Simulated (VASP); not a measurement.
All values below come from modified Becke-Johnson potential (mBJ), VASP's PBE PAW potentials (set 64) (plane waves; VASP 6.6.1).

Input for VASP

**KPOINTS_OPT**
```
k-points along high-symmetry lines
11
Line-mode
Reciprocal
  0.000000   0.000000   0.000000 ! GAMMA
  0.500000   0.000000   0.500000 ! X

  0.500000   0.000000   0.500000 ! X
  0.625000   0.250000   0.625000 ! U

  0.375000   0.375000   0.750000 ! K
  0.000000   0.000000   0.000000 ! GAMMA

  0.000000   0.000000   0.000000 ! GAMMA
  0.500000   0.500000   0.500000 ! L

  0.500000   0.500000   0.500000 ! L
  0.500000   0.250000   0.750000 ! W

  0.500000   0.250000   0.750000 ! W
  0.500000   0.000000   0.500000 ! X
```

INCAR:
```
ALGO=Normal
EDIFF=1E-6
ENCUT=400
ISIF=0
ISMEAR=0
LASPH=.TRUE.
LCHARG=.FALSE.
LMAXMIX=4
LMIXTAU=.TRUE.
LREAL=.FALSE.
LWAVE=.FALSE.
METAGGA=MBJ
NELM=200
PREC=Accurate
SIGMA=0.05
SYSTEM=MgSe
```

File POSCAR:
```
MgSe
1
    0.0000000000     2.7518535218     2.7518535218
    2.7518535218     0.0000000000     2.7518535218
    2.7518535218     2.7518535218     0.0000000000
Mg Se
1 1
Direct
  0.0000000000   0.0000000000   0.0000000000
  0.5000000000   0.5000000000   0.5000000000
```

File KPOINTS:
```
Automatic mesh
0
gamma
 6 6 6
```

POTCAR, in this order: Mg Se (PBE.64 set). Program: vasp_std. Read from the step before: WAVECAR.

The run wrote:

**OUTCAR**
```
 ion  position               nearest neighbor table
   1  0.000  0.000  0.000-   2 2.75   2 2.75   2 2.75   2 2.75   2 2.75   2 2.75
   2  0.500  0.500  0.500-   1 2.75   1 2.75   1 2.75   1 2.75   1 2.75   1 2.75
  LATTYP: Found a face centered cubic cell.
 ALAT       =     5.5037070436
 Subroutine PRICEL returns:
 Original cell was already a primitive cell.
 Subroutine GETGRP returns: Found 48 space group operations
The static configuration has the point symmetry O_h .
The dynamic configuration has the point symmetry O_h .
 Subroutine INISYM returns: Found 48 space group operations
 Subroutine IBZKPT returns following result:
 Found     16 irreducible k-points:

 Following reciprocal coordinates:
            Coordinates               Weight
  0.000000  0.000000  0.000000      1.000000
  0.166667  0.000000  0.000000      8.000000
  0.333333  0.000000  0.000000      8.000000
  0.500000  0.000000  0.000000      4.000000
  0.166667  0.166667  0.000000      6.000000
  0.333333  0.166667  0.000000     24.000000
  0.500000  0.166667  0.000000     24.000000
 -0.333333  0.166667  0.000000     24.000000
 -0.166667  0.166667  0.000000     12.000000
  0.333333  0.333333  0.000000      6.000000
  0.500000  0.333333  0.000000     24.000000
 -0.333333  0.333333  0.000000     12.000000
  0.500000  0.500000  0.000000      3.000000
  0.500000  0.333333  0.166667     24.000000
 -0.333333  0.333333  0.166667     24.000000
 -0.333333  0.500000  0.166667     12.000000
   k-points           NKPTS =     16   k-points in BZ     NKDIM =     16   number of bands    NBANDS=      8
   number of dos      NEDOS =    301   number of ions     NIONS =      2
   total plane-waves  NPLWV =  21952
   dimension x,y,z NGX =    28 NGY =   28 NGZ =   28
   dimension x,y,z NGXF=    56 NGYF=   56 NGZF=   56
   ions per type =               1   1
   PREC   = accura    normal or accurate (medium, high low for compatibility)
   ISTART =      1    job   : 0-new  1-cont  2-samecut
   ICHARG =      0    charge: 1-file 2-atom 10-const
   ISPIN  =      1    spin polarized calculation?
   LNONCOLLINEAR =      F non collinear calculations
   LSORBIT =      F    spin-orbit coupling
   INIWAV =      1    electr: 0-lowe 1-rand  2-diag
   ENCUT  =  400.0 eV  29.40 Ry    5.42 a.u.   6.35  6.35  6.35*2*pi/ulx,y,z
   NELM   =    200;   NELMIN=  2; NELMDL=  0     # of ELM steps
   EDIFF  = 0.1E-05   stopping-criterion for ELM
   LREAL  =      F    real-space projection
   NLSPLINE    = F    spline interpolate recip. space projectors
   LMAXMIX     =    4 max onsite mixed and CHGCAR
   VOSKOWN=      0    Vosko Wilk Nusair interpolation
   EDIFFG = 0.1E-04   stopping-criterion for IOM
   NSW    =      0    number of steps for IOM
   NBLOCK =      1;   KBLOCK =      1    inner block; outer block
   IBRION =     -1    ionic relax: 0-MD 1-quasi-New 2-CG
   NFREE  =      0    steps in history (QN), initial steepest desc. (CG)
   ISIF   =      0    stress and relaxation
   ISYM   =      2    0-nonsym 1-usesym 2-fastsym
   TEIN   =    0.0    initial temperature
   TEBEG  =    0.0;   TEEND  =   0.0 temperature during run
   SMASS  =  -3.00    Nose mass-parameter (am)
   PSTRESS=    0.0 pullay stress
   NELECT =       8.0000    total number of electrons
   EFERMI =   0.00;   METHOD = LEGACY
   ISMEAR =     0;   SIGMA  =   0.05  broadening in eV -4-tet -1-fermi 0-gaus
   IALGO  =     38    algorithm
   LDIAG  =      T    sub-space diagonalisation (order eigenvalues)
   IMIX   =      4    mixing-type and parameters
     AMIX     =   0.40;   BMIX     =  1.00
     AMIX_MAG =   1.60;   BMIX_MAG =  1.00
     AMIN     =   0.10
   METAGGA = MBJ    functional components
   VOSKOWN =     0    Vosko Wilk Nusair interpolation
   LHFCALC =     F    Hartree Fock is set to
...
```

**OSZICAR**
```
       N       E                     dE             d eps       ncg     rms          rms(c)
DAV:   1     0.144018852771E+03    0.14402E+03   -0.17507E+00   256   0.172E+01    0.343E+00
DAV:   2     0.144019234139E+03    0.38137E-03   -0.62094E-01   280   0.776E+00    0.595E+00
DAV:   3     0.143793385249E+03   -0.22585E+00   -0.29367E-02   360   0.126E+00    0.853E+00
DAV:   4     0.145151784464E+03    0.13584E+01   -0.23475E-01   272   0.459E+00    0.319E+00
DAV:   5     0.144559670834E+03   -0.59211E+00   -0.19385E-01   272   0.348E+00    0.259E+00
DAV:   6     0.144608032811E+03    0.48362E-01   -0.50258E-02   280   0.184E+00    0.914E-01
DAV:   7     0.144684469870E+03    0.76437E-01   -0.94731E-03   256   0.861E-01    0.387E-01
DAV:   8     0.144752006202E+03    0.67536E-01   -0.11124E-03   272   0.330E-01    0.147E-01
DAV:   9     0.144743905494E+03   -0.81007E-02   -0.56023E-04   256   0.317E-01    0.325E-02
DAV:  10     0.144760202596E+03    0.16297E-01   -0.20892E-04   256   0.181E-01    0.114E-01
DAV:  11     0.144753719792E+03   -0.64828E-02   -0.12072E-04   304   0.846E-02    0.191E-02
DAV:  12     0.144757756272E+03    0.40365E-02   -0.11115E-05   280   0.248E-02    0.232E-02
DAV:  13     0.144756138230E+03   -0.16180E-02   -0.58141E-06   272   0.187E-02    0.238E-03
DAV:  14     0.144755320815E+03   -0.81742E-03   -0.79736E-07   152   0.902E-03    0.257E-03
DAV:  15     0.144755217239E+03   -0.10358E-03   -0.14391E-07   128   0.379E-03    0.792E-04
DAV:  16     0.144755143716E+03   -0.73523E-04   -0.50032E-08   128   0.191E-03    0.732E-04
DAV:  17     0.144755124820E+03   -0.18895E-04   -0.85423E-09   128   0.814E-04    0.781E-04
DAV:  18     0.144755138344E+03    0.13523E-04   -0.59705E-10   128   0.255E-04    0.699E-04
DAV:  19     0.144755185088E+03    0.46744E-04   -0.35209E-10   128   0.263E-04    0.356E-04
DAV:  20     0.144755219481E+03    0.34393E-04   -0.16691E-10   128   0.166E-04    0.683E-05
DAV:  21     0.144755225240E+03    0.57592E-05   -0.86110E-11   128   0.965E-05    0.431E-05
DAV:  22     0.144755227588E+03    0.23476E-05   -0.93670E-12   128   0.422E-05    0.103E-05
DAV:  23     0.144755229294E+03    0.17056E-05   -0.86294E-13   128   0.144E-05    0.133E-05
DAV:  24     0.144755228601E+03   -0.69240E-06   -0.96614E-13   128   0.989E-06
   1 F= 0.14475523E+03 E0= 0.14475523E+03  d E =-.262280E-13
       N       E                     dE             ncg
       N       E                     dE             ncg
       N       E                     dE             ncg
       N       E                     dE             ncg
       N       E                     dE             ncg
```

**OUTCAR**
```
------------------------ aborting loop because EDIFF is reached ----------------------------------------
  volume of cell :       41.68
      direct lattice vectors                 reciprocal lattice vectors
     0.000000000  2.751853522  2.751853522    -0.181695717  0.181695717  0.181695717
     2.751853522  0.000000000  2.751853522     0.181695717 -0.181695717  0.181695717
     2.751853522  2.751853522  0.000000000     0.181695717  0.181695717 -0.181695717
 POSITION                                       TOTAL-FORCE (eV/Angst)
 -----------------------------------------------------------------------------------
      0.00000      0.00000      0.00000         0.000000     -0.000000     -0.000000
      2.75185      2.75185      2.75185        -0.000000      0.000000      0.000000
 -----------------------------------------------------------------------------------
    total drift:                                0.000000      0.000000      0.000000
  FREE ENERGIE OF THE ION-ELECTRON SYSTEM (eV)
  ---------------------------------------------------
  free  energy   TOTEN  =       144.7552286012 eV

  energy  without entropy=      144.7552286012  energy(sigma->0) =      144.75522860

     CMBJ =    1.0000

     CMBJA=   -0.0120

     CMBJB=    1.0230

     CMBJE=    0.5000

    CMBJ =    1.2133
```
(Selected blocks of OUTCAR.)

OUTCAR:
```
 val. band max:        2.7532313430   @ k =   0.0000   0.0000   0.0000

 cond. band min:       5.4880528150   @ k =   0.5000   0.5000   0.0000


 Fermi energy:         2.9952240330

 k-point     1 :       0.0000    0.0000    0.0000
  band No.  band energies     occupation
      1      -9.8242      2.00000
      2       2.7532      2.00000
      3       2.7532      2.00000
      4       2.7532      2.00000
      5       6.3586      0.00000
      6      10.6662      0.00000
      7      10.6662      0.00000
      8      10.6662      0.00000

 k-point     2 :       0.1667    0.0000    0.0000
  band No.  band energies     occupation
      1      -9.6135      2.00000
      2       1.2081      2.00000
      3       2.6005      2.00000
      4       2.6005      2.00000
      5       7.4901      0.00000
      6      10.4609      0.00000
      7      10.8567      0.00000
      8      10.8567      0.00000

 k-point     3 :       0.3333    0.0000    0.0000
  band No.  band energies     occupation
      1      -9.1210      2.00000
      2      -0.8082      2.00000
      3       2.3329      2.00000
      4       2.3330      2.00000
      5       7.6112      0.00000
      6       9.9101      0.00000
      7       9.9101      0.00000
      8      12.0375      0.00000

 k-point     4 :       0.5000    0.0000    0.0000
  band No.  band energies     occupation
      1      -8.8225      2.00000
      2      -1.6666      2.00000
      3       2.2147      2.00000
      4       2.2147      2.00000
      5       7.4236      0.00000
      6       9.4856      0.00000
      7       9.4856      0.00000
      8      12.3294      0.00000

 k-point     5 :       0.1667    0.1667    0.0000
  band No.  band energies     occupation
      1      -9.5450      2.00000
      2       1.2996      2.00000
      3       2.2519      2.00000
      4       2.2519      2.00000
      5       7.9715      0.00000
      6       9.3694      0.00000
      7      10.3982      0.00000
...
```

mBJ is a potential without an energy functional, so only the levels count.

The structure comes from a computed database's MgSe entry (Fm-3m); how it stands against other phases isn't given here. It was relaxed first. The cell's shape comes from a PBE relaxation.
